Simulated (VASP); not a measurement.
OSZICAR of a VASP run on EuS (rock salt):

### OSZICAR
```
       N       E                     dE             d eps       ncg     rms          rms(c)
DAV:   1     0.274552474525E+02    0.27455E+02   -0.59846E+03   646   0.116E+03
DAV:   2    -0.517057985810E+02   -0.79161E+02   -0.73742E+02   956   0.293E+02
DAV:   3    -0.584949249200E+02   -0.67891E+01   -0.66054E+01  1048   0.664E+01
DAV:   4    -0.586187666328E+02   -0.12384E+00   -0.12364E+00  1028   0.777E+00
DAV:   5    -0.586214141895E+02   -0.26476E-02   -0.26464E-02  1031   0.125E+00    0.140E+01
DAV:   6    -0.569050609180E+02    0.17164E+01   -0.19308E+00  1018   0.161E+01    0.922E+00
DAV:   7    -0.568775906487E+02    0.27470E-01   -0.30712E-01   831   0.679E+00    0.280E+00
DAV:   8    -0.572236189103E+02   -0.34603E+00   -0.44239E-01   962   0.717E+00    0.135E+00
DAV:   9    -0.568400063246E+02    0.38361E+00   -0.30293E-01   992   0.606E+00    0.978E-01
DAV:  10    -0.570297978243E+02   -0.18979E+00   -0.67896E-02   708   0.356E+00    0.332E-01
DAV:  11    -0.570361859576E+02   -0.63881E-02   -0.29706E-03   727   0.728E-01    0.392E-01
DAV:  12    -0.570365782830E+02   -0.39233E-03   -0.38085E-03  1057   0.580E-01    0.195E-01
DAV:  13    -0.570358083232E+02    0.76996E-03   -0.35039E-03  1016   0.619E-01    0.678E-02
DAV:  14    -0.570361413189E+02   -0.33300E-03   -0.12576E-04   923   0.140E-01    0.623E-02
DAV:  15    -0.570358881058E+02    0.25321E-03   -0.20362E-04  1009   0.152E-01    0.317E-02
DAV:  16    -0.570359228689E+02   -0.34763E-04   -0.97689E-06   749   0.416E-02    0.222E-02
DAV:  17    -0.570358741627E+02    0.48706E-04   -0.12516E-05  1001   0.485E-02    0.103E-02
DAV:  18    -0.570358791210E+02   -0.49583E-05   -0.20959E-06  1032   0.185E-02    0.531E-03
DAV:  19    -0.570358865878E+02   -0.74669E-05   -0.72655E-06   704   0.446E-02    0.468E-03
DAV:  20    -0.570358889240E+02   -0.23362E-05   -0.41486E-07   957   0.804E-03    0.460E-03
DAV:  21    -0.570358895716E+02   -0.64757E-06   -0.11621E-07   743   0.508E-03    0.255E-03
DAV:  22    -0.570358902257E+02   -0.65415E-06   -0.90214E-08   728   0.434E-03    0.895E-04
DAV:  23    -0.570358901659E+02    0.59788E-07   -0.23409E-08   526   0.246E-03
   1 F= -.57035890E+02 E0= -.57035890E+02  d E =-.358494E-15
```

**Question.** Which electronic solver shows in the log?

**Answer.** It is blocked Davidson (ALGO = Normal, or the opening steps of other solvers). The INCAR had ALGO = Normal.

**Question.** Can the final energy be trusted as converged?

**Answer.** The run converged. It stopped with EDIFF = 1E-7, NELM = 100 (SCAN meta-GGA, plane waves, VASP's PBE PAW potentials (set 64)). The 4f electrons are frozen in the core of the lanthanide potential, so 4f levels, which can set the real gap, and their magnetism are missing.

The compound is EuS in the rock salt structure. This cell is one point of a volume scan, at 1.06 of the reference volume.
